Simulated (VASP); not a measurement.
The cell holds one TlBr (CsCl type) (110) slab, with vacuum along c, ions free to move until forces fall under 0.03 eV/Å, no reconstruction beyond this cell, dipole correction on. Ionisation potential and electron affinity count from the cell's own band edges, surface states included.

Given:

```
CELL_PARAMETERS angstrom
      5.53817     0.00000     0.00000
      0.00000     3.91608     0.00000
      0.00000     0.00000    25.79845
ATOMIC_POSITIONS crystal
  Tl 0.25000 0.00000 0.34196
  Tl 0.75000 0.00000 0.44357
  Tl 0.25000 0.00000 0.55643
  Tl 0.75000 0.00000 0.65804
  Br 0.75000 0.50000 0.34109
  Br 0.25000 0.50000 0.44284
  Br 0.75000 0.50000 0.55716
  Br 0.25000 0.50000 0.65891
```

The numbers are results of PBEsol GGA, VASP's PBE PAW potentials (set 64) (plane waves; VASP 6.6.1), not measurements. Settings: 400 eV cut-off, 4×5×1 Γ-centred mesh, Gaussian smearing of 0.050 eV, potentials Tl_d Br.

```yaml
surface_energy: 0.15 J/m²
ionisation_potential: 5.54 eV
electron_affinity: 3.38 eV
```

The cell is a thin slab with vacuum, built from TlBr (CsCl type): (110) face.
